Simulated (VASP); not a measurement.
# HgO (space group P3_121): computed properties

These are r2SCAN meta-GGA, VASP's PBE PAW potentials (set 64) (plane waves; VASP 6.6.1) values and carry that method's errors.

```
Item                                                                                                                Value
---------------------------------------------  --------------------------------------------------------------------------
space group                                                                                                  P3_121 (152)
cell                                           a = 3.616 Å, b = 3.616 Å, c = 8.831 Å, α = 90.00°, β = 90.00°, γ = 120.00°
volume per atom                                                                                            16.66 Å^3/atom
band gap (over mesh and band path)                                                                                1.51 eV
smallest direct gap (over mesh and band path)                                                                     1.62 eV
band-edge character                                                                            indirect, A-L at 0.40 to Γ
density                                                                                                       10.79 g/cm³
```

Space group P3₁21 (No. 152); a = 3.616 Å, b = 3.616 Å, c = 8.831 Å, α = 90.00°, β = 90.00°, γ = 120.00°

```json
[
 {"atom": "Hg", "site": "3b", "symmetry": ".2.", "x": "0.2404", "y": "0.2404", "z": "0.5000"},
 {"atom": "O", "site": "3a", "symmetry": ".2.", "x": "0.5403", "y": "0.5403", "z": "0.0000"}
]
```

The path is coarsely sampled, so an indirect gap can come out somewhat too large. Unless said otherwise, spin-orbit coupling is left out, though it shifts the bands of the heavy elements here.

The structure comes from a computed database's HgO entry (P3_121); how it stands against other phases isn't given here. It was relaxed first. Symmetry was kept, so distortions that lower it aren't found.
